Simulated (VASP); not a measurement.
Computed with PBEsol GGA, VASP's PBE PAW potentials (set 64) (plane waves; VASP).

The input files of a VASP run:

**POSCAR**
```
ZnSnO3
1
    2.7257430000     1.5737090000     4.8306230000
   -2.7257430000     1.5737090000     4.8306230000
    0.0000000000    -3.1474180000     4.8306230000
Zn Sn O
2 2 6
Direct
  0.2840700000   0.2840700000   0.2840700000
  0.7840700000   0.7840700000   0.7840700000
  0.0018400000   0.0018400000   0.0018400000
  0.5018400000   0.5018400000   0.5018400000
  0.8927700000   0.2128100000   0.6071000000
  0.6071000000   0.8927700000   0.2128100000
  0.2128100000   0.6071000000   0.8927700000
  0.1071000000   0.7128100000   0.3927700000
  0.7128100000   0.3927700000   0.1071000000
  0.3927700000   0.1071000000   0.7128100000
```

**KPOINTS**
```
Automatic mesh
0
Gamma
3 3 3
0 0 0
```

INCAR:
```
PREC = Accurate
ISIF = 2
SIGMA = 0.01
LREAL = F
GGA = PS   ! PBEsol
NELM = 100
LMAXMIX = 4
ALGO = Normal   ! blocked Davidson
ISMEAR = 0   ! Gaussian
ENCUT = 400   ! plane-wave cut-off (eV)
EDIFF = 1E-6   ! SCF stop (eV)
LWAVE = F
SYSTEM = ZnSnO3
LCHARG = F
LASPH = T
```

POTCAR, in this order: Zn Sn_d O (PBE.64 set). Program: vasp_std.

What will the output report for the number of irreducible k-points (NKPTS), largest plane-wave count, number of space-group operations, FFT grid (NGX, NGY, NGZ)?

```yaml
number of irreducible k-points (NKPTS): 6
largest_plane_wave_count: 2271
number_of_space_group_operations: 6
FFT grid (NGX, NGY, NGZ): 40 × 40 × 40
```

The structure comes from a computed database's ZnSnO3 entry; how it stands against other phases isn't given here. The cell was scaled and not relaxed: it is stretched well past its equilibrium volume (pressure about −19 GPa), which raises the plane-wave count. The k-mesh is coarse (spacing up to 0.47 per Å, 2π included), so energies and gaps from this run may not be converged in it; the counts above are exact for these inputs. The run is one of a series of settings (KPOINTS 3×3×3 Γ-centred mesh against the base run), some of them coarse on purpose.
